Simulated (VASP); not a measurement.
A convergence study with VASP on AlB₂ (AlB2 type): one setting is varied, all else stays as given below, so the limit is that of these other settings.

```
AlB2
1.0
    1.50500    -2.60674     0.00000
    1.50500     2.60674     0.00000
    0.00000     0.00000     3.26000
Al B
1 2
Cartesian
  0.00000   0.00000   0.00000
  1.50500   0.86891   1.63000
  1.50500  -0.86891   1.63000
```

All values below come from PBE GGA, VASP's PBE PAW potentials (set 64) (plane waves; VASP). The tightest run used: 700 eV cut-off, 21×21×18 Γ-centred mesh, tetrahedra with Blöchl corrections, potentials Al B.

| setting | E (eV/atom) | pressure (GPa) | irreducible k-points |
|---|---|---|---|
| 3×3×3 mesh | -5.5664 | -1.69 | 6 |
| 4×4×3 mesh | -5.6725 | -1.84 | 8 |
| 5×5×4 mesh | -5.7450 | -1.19 | 15 |
| 6×6×5 mesh | -5.7579 | -0.35 | 21 |
| 7×7×6 mesh | -5.7603 | 0.03 | 32 |
| 8×8×7 mesh | -5.7624 | 0.24 | 40 |
| 9×9×8 mesh | -5.7615 | 0.35 | 60 |
| 10×10×8 mesh | -5.7612 | 0.44 | 70 |
| 11×11×9 mesh | -5.7619 | 0.54 | 80 |

Problem. These are the cheaper rows. Estimate the results at 21×21×18 mesh, and how far the last row shown lies from them.

Solution. 
| quantity | tightest run | last row shown is off by |
|---|---|---|
| E (eV/atom) | -5.7619 | 0.0000 |
| pressure (GPa) | 0.77 | -0.23 |

Left out are rungs that failed or repeat a setting and relaxations that didn't move; long series are thinned to 24 rows.

The compound is AlB2 in the AlB2 type structure. The cell was not relaxed at this level. The electron count is odd and the run is not spin-polarised, which forces a metal.
